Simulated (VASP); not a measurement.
Given:

```xyz
14
Lattice="0.0000 4.0885 4.0885 4.0885 0.0000 4.0885 4.0885 4.0885 0.0000" Properties=species:S:1:pos:R:3 pbc="T T T"
Al     3.0663     5.1106     3.0663
Al     5.1106     3.0663     3.0663
Al     3.0663     3.0663     5.1106
Al     5.1106     5.1106     5.1106
Zn     0.0000     0.0000     0.0000
Zn     2.0442     2.0442     2.0442
O      4.9924     3.1845     4.9924
O      7.0367     5.2287     5.2287
O      4.9924     4.9924     3.1845
O      5.2287     7.0367     5.2287
O      3.1845     3.1845     3.1845
O      7.0367     7.0367     7.0367
O      3.1845     4.9924     4.9924
O      5.2287     5.2287     7.0367
```

All values below come from PBE GGA, VASP's PBE PAW potentials (set 64) (plane waves; VASP). Numerical set-up: LREAL = Auto, 520 eV cut-off, 5×5×5 Γ-centred mesh, tetrahedra with Blöchl corrections, potentials Al Zn O.

**Question.** Predict the energy per atom (σ→0), band gap (on the k-mesh) with the smallest direct gap where there is one.

**Answer.** 
* **band gap (on the k-mesh)**: 3.84 eV
* **smallest direct gap (on the k-mesh)**: 3.84 eV
* **energy per atom (σ→0)**: -6.682 eV/atom

The compound is ZnAl2O4 in the spinel structure. It was relaxed first.
